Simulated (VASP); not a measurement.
Input of a VASP 6.6.1 run:

Contents of INCAR:

```
PREC = Accurate
ENCUT = 400
EDIFF = 1E-6
ISMEAR = 0
SIGMA = 0.005
LREAL = F
LASPH = T
NELM = 100
ALGO = Fast
ISIF = 2
LWAVE = F
LCHARG = F
GGA = MK
LUSE_VDW = T
AGGAC = 0.0
PARAM1 = 0.1234
PARAM2 = 0.711357
ZAB_VDW = -1.8867
NBANDS = 29
ISYM = 0
```

KPOINTS

```
Automatic mesh
0
Gamma
  1 1 1
```

The input POSCAR:

```
SnCl4
1.0
   14.2077045379      0.0000000000      0.0000000000
    0.0000000000     14.7077045379      0.0000000000
    0.0000000000      0.0000000000     15.2077045379
Sn Cl
1 4
Direct
    0.5026000000      0.5043000000      0.5008000000
    0.5365000000      0.3681000000      0.5703000000
    0.6234000000      0.6070000000      0.5257000000
    0.3631000000      0.5628000000      0.5557000000
    0.4872000000      0.4797000000      0.3510000000
```

Potentials or basis: VASP PAW PBE potentials, release 64 (Sn_d, Cl).

Launch:

```sh
$ cat potpaw_PBE.64/Sn_d/POTCAR potpaw_PBE.64/Cl/POTCAR > POTCAR
$ mpirun -np 4 vasp_gam > vasp.out
```

Question: Predict the gap between the frontier levels.

Answer: 3.88 eV.

Question: Estimate the largest force.

Answer: 0.049 eV/Å.

Forces in eV/Å, atoms in the order of the input:
```
Sn   0.004  0.022 -0.018
Cl  -0.005  0.022 -0.010
Cl  -0.034 -0.034 -0.005
Cl   0.030 -0.015 -0.009
Cl   0.005  0.005  0.041
```

Caveat: the PAW data sets were made with another functional, which shifts forces and pressure a little; spin-orbit coupling is left out, which moves the levels of the heavy elements.

Run time: the rev-vdW-DF2 single point behind this (5 atoms in its input) took 7.3 min of wall time on 4 MPI ranks of Intel Xeon Platinum 8488C (Sapphire Rapids). The host was shared with other jobs.
